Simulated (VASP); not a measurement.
Level of theory: vdW-DF-cx, VASP's PBE PAW potentials (set 64) (plane waves; VASP).

VASP input:

POSCAR:
```
SnS2
1
    1.7956710727    -3.1101938056     0.0000000000
    1.7956710727     3.1101938056     0.0000000000
    0.0000000000     0.0000000000     5.7432906022
Sn S
1 2
Direct
  0.0000000000   0.0000000000   0.0000000000
  0.3333330000   0.6666670000   0.2527302493
  0.6666670000   0.3333330000   0.7472697507
```

**KPOINTS**
```
Automatic mesh
0
Gamma
7 7 4
0 0 0
```

INCAR:
```
SYSTEM = SnS2
PREC = Accurate
ENCUT = 520
EDIFF = 1E-7
NELM = 100
ALGO = Normal
LREAL = .FALSE.
LASPH = .TRUE.
ISMEAR = 0
SIGMA = 0.05
GGA = CX
LUSE_VDW = .TRUE.
AGGAC = 0.0
LMAXMIX = 4
LWAVE = .FALSE.
LCHARG = .FALSE.
ISIF = 4
IBRION = 2
NSW = 30
EDIFFG = -0.01
```

POTCAR, in this order: Sn_d S (PBE.64 set). Program: vasp_std.

The run wrote:

### OSZICAR
```
       N       E                     dE             d eps       ncg     rms          rms(c)
DAV:   1     0.209304595055E+03    0.20930E+03   -0.12881E+04   960   0.182E+03
DAV:   2     0.147519523023E+02   -0.19455E+03   -0.19144E+03  1010   0.413E+02
DAV:   3    -0.705664620572E+01   -0.21809E+02   -0.20857E+02  1238   0.126E+02
DAV:   4    -0.777002695951E+01   -0.71338E+00   -0.71232E+00  1232   0.234E+01
DAV:   5    -0.778643141216E+01   -0.16404E-01   -0.16402E-01  1517   0.362E+00    0.953E+00
DAV:   6    -0.735713728179E+01    0.42929E+00   -0.10083E+00  1465   0.124E+01    0.674E+00
DAV:   7    -0.732896899651E+01    0.28168E-01   -0.32280E-01  1273   0.433E+00    0.184E+00
DAV:   8    -0.732669247150E+01    0.22765E-02   -0.33977E-02  1227   0.208E+00    0.686E-01
DAV:   9    -0.732697606721E+01   -0.28360E-03   -0.26176E-03  1224   0.408E-01    0.160E-01
DAV:  10    -0.732696414214E+01    0.11925E-04   -0.31906E-04  1295   0.180E-01    0.986E-02
DAV:  11    -0.732700500806E+01   -0.40866E-04   -0.57730E-05  1183   0.538E-02    0.177E-02
DAV:  12    -0.732701007651E+01   -0.50685E-05   -0.41002E-06  1252   0.163E-02    0.128E-02
DAV:  13    -0.732701163223E+01   -0.15557E-05   -0.32685E-06  1150   0.151E-02    0.225E-03
DAV:  14    -0.732701166147E+01   -0.29239E-07   -0.98594E-08  1066   0.306E-03
   1 F= -.73270117E+01 E0= -.73270117E+01  d E =-.732701E+01
       N       E                     dE             d eps       ncg     rms          rms(c)
DAV:   1    -0.734473014361E+01   -0.17719E-01   -0.20837E+00   952   0.703E+00    0.531E-01
DAV:   2    -0.735406962154E+01   -0.93395E-02   -0.11085E-01  1274   0.230E+00    0.269E-01
DAV:   3    -0.735357570729E+01    0.49391E-03   -0.16526E-03  1171   0.347E-01    0.226E-01
DAV:   4    -0.735342505396E+01    0.15065E-03   -0.72254E-04  1220   0.207E-01    0.111E-01
DAV:   5    -0.735341477282E+01    0.10281E-04   -0.10135E-04  1382   0.114E-01    0.259E-02
DAV:   6    -0.735341572503E+01   -0.95221E-06   -0.13750E-05  1275   0.344E-02    0.155E-02
DAV:   7    -0.735341505864E+01    0.66639E-06   -0.42794E-06  1102   0.196E-02    0.752E-03
DAV:   8    -0.735341505297E+01    0.56662E-08   -0.64300E-07  1153   0.617E-03
   2 F= -.73534151E+01 E0= -.73534151E+01  d E =-.264034E-01
       N       E                     dE             d eps       ncg     rms          rms(c)
DAV:   1    -0.735386530882E+01   -0.45025E-03   -0.14940E+00   952   0.593E+00    0.448E-01
DAV:   2    -0.736046776429E+01   -0.66025E-02   -0.78420E-02  1257   0.193E+00    0.206E-01
DAV:   3    -0.736013030230E+01    0.33746E-03   -0.12262E-03  1191   0.301E-01    0.168E-01
DAV:   4    -0.736003170011E+01    0.98602E-04   -0.50897E-04  1194   0.174E-01    0.800E-02
DAV:   5    -0.736002708363E+01    0.46165E-05   -0.66255E-05  1359   0.892E-02    0.246E-02
DAV:   6    -0.736002752048E+01   -0.43685E-06   -0.79396E-06  1350   0.265E-02    0.130E-02
DAV:   7    -0.736002702163E+01    0.49885E-06   -0.30557E-06  1113   0.174E-02    0.724E-03
DAV:   8    -0.736002700612E+01    0.15514E-07   -0.48295E-07  1162   0.507E-03
   3 F= -.73600270E+01 E0= -.73600270E+01  d E =-.330153E-01
       N       E                     dE             d eps       ncg     rms          rms(c)
DAV:   1    -0.739211023532E+01   -0.32083E-01   -0.13672E+00   960   0.851E+00    0.105E+00
DAV:   2    -0.737597175447E+01    0.16138E-01   -0.93989E-02  1148   0.308E+00    0.556E-01
DAV:   3    -0.736902085169E+01    0.69509E-02   -0.12774E-02  1278   0.111E+00    0.283E-01
DAV:   4    -0.736784623520E+01    0.11746E-02   -0.25152E-03  1317   0.681E-01    0.947E-02
DAV:   5    -0.736778283147E+01    0.63404E-04   -0.45434E-04  1458   0.243E-01    0.430E-02
DAV:   6    -0.736778665342E+01   -0.38219E-05   -0.90248E-05  1106   0.793E-02    0.141E-02
DAV:   7    -0.736778677480E+01   -0.12139E-06   -0.76776E-06  1198   0.327E-02    0.595E-03
DAV:   8    -0.736778673903E+01    0.35770E-07   -0.12797E-06  1399   0.100E-02    0.289E-03
DAV:   9    -0.736778689765E+01   -0.15862E-06   -0.26316E-07  1024   0.468E-03    0.100E-03
DAV:  10    -0.736778689194E+01    0.57139E-08   -0.15408E-08   602   0.155E-03
   4 F= -.73677869E+01 E0= -.73677869E+01  d E =-.775989E-02
       N       E                     dE             d eps       ncg     rms          rms(c)
DAV:   1    -0.738965795111E+01   -0.21871E-01   -0.11233E+00   960   0.770E+00    0.951E-01
DAV:   2    -0.737673216790E+01    0.12926E-01   -0.76422E-02  1143   0.281E+00    0.504E-01
DAV:   3    -0.737101614550E+01    0.57160E-02   -0.10490E-02  1276   0.102E+00    0.256E-01
DAV:   4    -0.737006437248E+01    0.95177E-03   -0.20521E-03  1317   0.614E-01    0.850E-02
DAV:   5    -0.737001362133E+01    0.50751E-04   -0.37306E-04  1462   0.218E-01    0.387E-02
DAV:   6    -0.737001645207E+01   -0.28307E-05   -0.74145E-05  1084   0.717E-02    0.127E-02
DAV:   7    -0.737001655269E+01   -0.10062E-06   -0.64322E-06  1201   0.302E-02    0.566E-03
DAV:   8    -0.737001652940E+01    0.23292E-07   -0.97575E-07  1279   0.881E-03
   5 F= -.73700165E+01 E0= -.73700165E+01  d E =-.998952E-02
```

### OUTCAR
```
------------------------ aborting loop because EDIFF is reached ----------------------------------------
  FORCE on cell =-STRESS in cart. coord.  units (eV):
  Direction    XX          YY          ZZ          XY          YZ          ZX
  --------------------------------------------------------------------------------------
  Total        0.7966320      0.7966321      0.7990957      0.0000000      0.0000000      0.0000000
  in kB       19.8958857     19.8958902     19.9574168      0.0000000      0.0000000      0.0000000
  external PRESSURE =      19.9163976 kB  Pullay stress =       0.0000000 kB
  volume of cell :       64.15
      direct lattice vectors                 reciprocal lattice vectors
     1.819439117 -3.151361349  0.000000000     0.274809965 -0.158661589  0.000000000
     1.819439117  3.151361349 -0.000000000     0.274809965  0.158661589  0.000000000
     0.000000000  0.000000000  5.594216867    -0.000000000  0.000000000  0.178756030
  FREE ENERGIE OF THE ION-ELECTRON SYSTEM (eV)
  ---------------------------------------------------
  free  energy   TOTEN  =        -7.3700165294 eV

  energy  without entropy=       -7.3700165294  energy(sigma->0) =       -7.37001653

 reached required accuracy - stopping structural energy minimisation
```
(Selected blocks of OUTCAR.)

**CONTCAR**
```
SnS2
   1.00000000000000
     1.8194391168429442   -3.1513613488879333    0.0000000000000000
     1.8194391168429442    3.1513613488879333   -0.0000000000000000
     0.0000000000000000    0.0000000000000000    5.5942168671889387
  Sn              S
     1     2
Direct
     0.0000000000000000    0.0000000000000000    0.0000000000000000
     0.3333330000000032    0.6666669999999968    0.2646859631935451
     0.6666669999999968    0.3333330000000032    0.7353140368064548
```

The compound is SnS2 in the 1T layered structure. This cell is one point of a volume scan, at 0.94 of the reference volume. Symmetry was kept, so distortions that lower it aren't found.
